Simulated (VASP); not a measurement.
VASP runs on NbRu₃ (space group Pm-3m) share one base input (PBEsol GGA, plane waves, VASP's PBE PAW potentials (set 64)) and change the settings named in each case.

### POSCAR
```
NbRu3
1
    3.9189100000     0.0000000000     0.0000000000
    0.0000000000     3.9189100000     0.0000000000
    0.0000000000     0.0000000000     3.9189100000
Nb Ru
1 3
Direct
  0.0000000000   0.0000000000   0.0000000000
  0.0000000000   0.5000000000   0.5000000000
  0.5000000000   0.0000000000   0.5000000000
  0.5000000000   0.5000000000   0.0000000000
```

INCAR:
```
# general
SYSTEM  = NbRu3
PREC    = Accurate
ENCUT   = 300
LREAL   = F
LASPH   = T

# electronic loop
EDIFF   = 1E-6
NELM    = 100
ALGO    = Normal
LMAXMIX = 4

# smearing
ISMEAR  = -1
SIGMA   = 0.1

# functional
GGA     = PS

# ions
ISIF    = 2

# output
LWAVE   = F
LCHARG  = F
```

**KPOINTS**
```
Automatic mesh
0
Gamma
6 6 6
0 0 0
```

POTCAR, in this order: Nb_sv Ru_pv (PBE.64 set). Program: vasp_std.

```csv
change,E(σ→0) (eV/atom),pressure (GPa),−TS (eV)
base run,-10.4544,-14.17,-0.1698
"GGA removed, POTCAR Nb_sv Ru_pv (LDA.64 set)",-10.8953,?,?
"GGA_COMPAT = .FALSE., LNONCOLLINEAR = .TRUE., LSORBIT = .TRUE., MAGMOM = 0.0 0.0 0.0 0.0 0.0 0.0 0.0 0.0 0.0 0.0 0.0 0.0, program vasp_ncl",-10.5771,?,?
KPOINTS 1×1×1 Γ-centred mesh,-9.8373,-6.95,-0.5108
```

### Question
Complete the blanks.

### Answer

- GGA removed, POTCAR Nb_sv Ru_pv (LDA.64 set), pressure (GPa): -18.68
- GGA removed, POTCAR Nb_sv Ru_pv (LDA.64 set), −TS (eV): -0.1700
- GGA_COMPAT = .FALSE., LNONCOLLINEAR = .TRUE., LSORBIT = .TRUE., MAGMOM = 0.0 0.0 0.0 0.0 0.0 0.0 0.0 0.0 0.0 0.0 0.0 0.0, program vasp_ncl, pressure (GPa): -14.00
- GGA_COMPAT = .FALSE., LNONCOLLINEAR = .TRUE., LSORBIT = .TRUE., MAGMOM = 0.0 0.0 0.0 0.0 0.0 0.0 0.0 0.0 0.0 0.0 0.0 0.0, program vasp_ncl, −TS (eV): -0.1695

Energies of different potentials or functionals have different zeros.  At 300 eV the pressure can carry a Pulay error.

Left out are runs that ran out of time, are held back, or changed the cell or the kind of run, fixed moments of cells without a moment, rows past the twelfth, gaps on odd meshes, pressures of charged cells and columns that move by less than the noise.

The structure comes from a computed database's NbRu3 entry; how it stands against other phases isn't given here. The cell was not relaxed at this level, its lattice was scaled by up to 2.5 %.
